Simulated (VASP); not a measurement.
Method: SCAN meta-GGA, VASP's PBE PAW potentials (set 64) (plane waves; VASP).

VASP ran on this input.

File KPOINTS:
```
Regular mesh
0
Gamma
 9 9 5
0 0 0
```

**POSCAR**
```
MnAs
1
    1.8600000000    -3.2216140000     0.0000000000
    1.8600000000     3.2216140000     0.0000000000
    0.0000000000     0.0000000000     5.7000000000
Mn As
2 2
Direct
  0.0000000000   0.0000000000   0.5000000000
  0.0000000000   0.0000000000   0.0000000000
  0.3333330000   0.6666670000   0.2500000000
  0.6666670000   0.3333330000   0.7500000000
```

INCAR:
```
SYSTEM=MnAs
PREC=Accurate; ENCUT=400; LREAL=.FALSE.
LASPH=.TRUE.
EDIFF=1E-6; NELM=100; ALGO=Normal
LMAXMIX=4; LMIXTAU=.TRUE.
ISMEAR=1; SIGMA=0.1
METAGGA=SCAN
MAGMOM=2*3.6 2*0.0
ISPIN=2
ISIF=2
LWAVE=.FALSE.; LCHARG=.FALSE.; LORBIT=10
```

POTCAR, in this order: Mn_pv As (PBE.64 set). Program: vasp_std.

Output of the run:

File OSZICAR:
```
       N       E                     dE             d eps       ncg     rms          rms(c)
DAV:   1     0.249326797409E+03    0.24933E+03   -0.17966E+04  4240   0.126E+03
DAV:   2    -0.688031612426E+02   -0.31813E+03   -0.30524E+03  3804   0.378E+02
DAV:   3    -0.868557747151E+02   -0.18053E+02   -0.17610E+02  4336   0.974E+01
DAV:   4    -0.872562656386E+02   -0.40049E+00   -0.39845E+00  4160   0.137E+01
DAV:   5    -0.872617606220E+02   -0.54950E-02   -0.54918E-02  4292   0.188E+00    0.179E+01
DAV:   6    -0.832304306453E+02    0.40313E+01   -0.41609E+01  3934   0.705E+01    0.211E+01
DAV:   7    -0.788160011587E+02    0.44144E+01   -0.10040E+01  3886   0.380E+01    0.700E+00
DAV:   8    -0.789707633178E+02   -0.15476E+00   -0.13118E+00  3892   0.902E+00    0.424E+00
DAV:   9    -0.791571056496E+02   -0.18634E+00   -0.86979E-01  3876   0.635E+00    0.257E+00
DAV:  10    -0.790135686907E+02    0.14354E+00   -0.33141E-01  3832   0.394E+00    0.125E+00
DAV:  11    -0.791100528893E+02   -0.96484E-01   -0.43566E-01  3804   0.446E+00    0.379E-01
DAV:  12    -0.791108792443E+02   -0.82636E-03   -0.55840E-02  3846   0.162E+00    0.296E-01
DAV:  13    -0.791030231513E+02    0.78561E-02   -0.16176E-02  3834   0.106E+00    0.187E-01
DAV:  14    -0.791077072084E+02   -0.46841E-02   -0.96487E-03  3880   0.722E-01    0.598E-02
DAV:  15    -0.791081084320E+02   -0.40122E-03   -0.47880E-04  3986   0.166E-01    0.351E-02
DAV:  16    -0.791079307357E+02    0.17770E-03   -0.49778E-04  3826   0.154E-01    0.176E-02
DAV:  17    -0.791079226035E+02    0.81322E-05   -0.52746E-05  3870   0.512E-02    0.942E-03
DAV:  18    -0.791079056676E+02    0.16936E-04   -0.65285E-05  3838   0.591E-02    0.308E-03
DAV:  19    -0.791079044542E+02    0.12134E-05   -0.22486E-05  3826   0.344E-02    0.166E-03
DAV:  20    -0.791079044228E+02    0.31410E-07   -0.15310E-06  3010   0.913E-03
   1 F= -.79107904E+02 E0= -.79108202E+02  d E =0.893503E-03  mag=     7.2630
```

File OUTCAR:
```
------------------------ aborting loop because EDIFF is reached ----------------------------------------
  FORCE on cell =-STRESS in cart. coord.  units (eV):
  Direction    XX          YY          ZZ          XY          YZ          ZX
  --------------------------------------------------------------------------------------
  Total        0.0186272      0.0186272     -0.7920585     -0.0000000      0.0000000      0.0000000
  in kB        0.4368838      0.4368837    -18.5770417     -0.0000000      0.0000000      0.0000000
  external PRESSURE =      -5.9010914 kB  Pullay stress =       0.0000000 kB
  volume of cell :       68.31
      direct lattice vectors                 reciprocal lattice vectors
     1.860000000 -3.221614000  0.000000000     0.268817204 -0.155201709  0.000000000
     1.860000000  3.221614000  0.000000000     0.268817204  0.155201709  0.000000000
     0.000000000  0.000000000  5.700000000     0.000000000  0.000000000  0.175438596
 POSITION                                       TOTAL-FORCE (eV/Angst)
 -----------------------------------------------------------------------------------
      0.00000      0.00000      2.85000         0.000000      0.000000      0.000000
      0.00000      0.00000      0.00000         0.000000      0.000000      0.000000
      1.86000      1.07387      1.42500        -0.000000      0.000000     -0.000000
      1.86000     -1.07387      4.27500         0.000000      0.000000      0.000000
 -----------------------------------------------------------------------------------
    total drift:                               -0.000000     -0.000000      0.000000
  FREE ENERGIE OF THE ION-ELECTRON SYSTEM (eV)
  ---------------------------------------------------
  free  energy   TOTEN  =       -79.1079044228 eV

  energy  without entropy=      -79.1087979256  energy(sigma->0) =      -79.10820226

 total charge

# of ion       s       p       d       tot
------------------------------------------
    1        0.313   6.257   4.971  11.541
    2        0.313   6.257   4.971  11.541
    3        1.234   1.554   0.044   2.832
    4        1.234   1.554   0.044   2.832
--------------------------------------------------
tot          3.094  15.622  10.030  28.746

 magnetization (x)

# of ion       s       p       d       tot
------------------------------------------
    1        0.058   0.042   3.677   3.777
    2        0.058   0.042   3.677   3.777
    3        0.023  -0.255   0.009  -0.223
    4        0.023  -0.255   0.009  -0.223
--------------------------------------------------
tot          0.162  -0.425   7.372   7.108
```
(Selected blocks of OUTCAR.)

The moments were started parallel, and other spin orders were not tried in this run.

The compound is MnAs in the NiAs type structure. The cell was not relaxed at this level. The run is one of a series of settings (GGA removed, LMIXTAU = .TRUE., METAGGA = SCAN against the base run), some of them coarse on purpose.
